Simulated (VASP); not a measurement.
OSZICAR of a VASP run on NbN (rock salt):

OSZICAR:
```
       N       E                     dE             d eps       ncg     rms          rms(c)
DAV:   1     0.140673313143E+03    0.14067E+03   -0.85115E+03  2072   0.146E+03
DAV:   2    -0.111282650818E+02   -0.15180E+03   -0.14275E+03  2212   0.477E+02
DAV:   3    -0.232086329908E+02   -0.12080E+02   -0.11305E+02  3128   0.110E+02
DAV:   4    -0.236069650050E+02   -0.39833E+00   -0.37732E+00  2724   0.160E+01
DAV:   5    -0.236149095586E+02   -0.79446E-02   -0.79271E-02  2800   0.193E+00    0.318E+01
DAV:   6    -0.203398381047E+02    0.32751E+01   -0.14959E+01  3320   0.489E+01    0.122E+01
DAV:   7    -0.201642746595E+02    0.17556E+00   -0.76815E-01  3300   0.103E+01    0.920E+00
DAV:   8    -0.201263928218E+02    0.37882E-01   -0.12956E-01  3276   0.565E+00    0.183E+00
DAV:   9    -0.201233980235E+02    0.29948E-02   -0.62753E-03  3132   0.127E+00    0.220E-01
DAV:  10    -0.201231717130E+02    0.22631E-03   -0.10632E-03  3256   0.457E-01    0.139E-01
DAV:  11    -0.201231557546E+02    0.15958E-04   -0.33386E-05  3292   0.950E-02    0.153E-02
DAV:  12    -0.201231560288E+02   -0.27415E-06   -0.17639E-06  1608   0.183E-02
   1 F= -.20123156E+02 E0= -.20123354E+02  d E =0.593198E-03
```

Q: Which electronic solver shows in the log?

A: It is blocked Davidson (ALGO = Normal, or the opening steps of other solvers). The INCAR had ALGO = Normal.

Q: Can the final energy be trusted as converged?

A: Self-consistency was reached. It stopped with EDIFF = 1E-6, NELM = 100 (PBE GGA, plane waves, VASP's PBE PAW potentials (set 64)).

The compound is NbN in the rock salt structure, the cubic δ form, which competes with hexagonal ones. The cell was not relaxed at this level. The run is one of a series of settings (POTCAR Nb_pv N (PBE.64 set) against the base run), some of them coarse on purpose. VASP warned that the highest band is occupied, so more bands are needed.
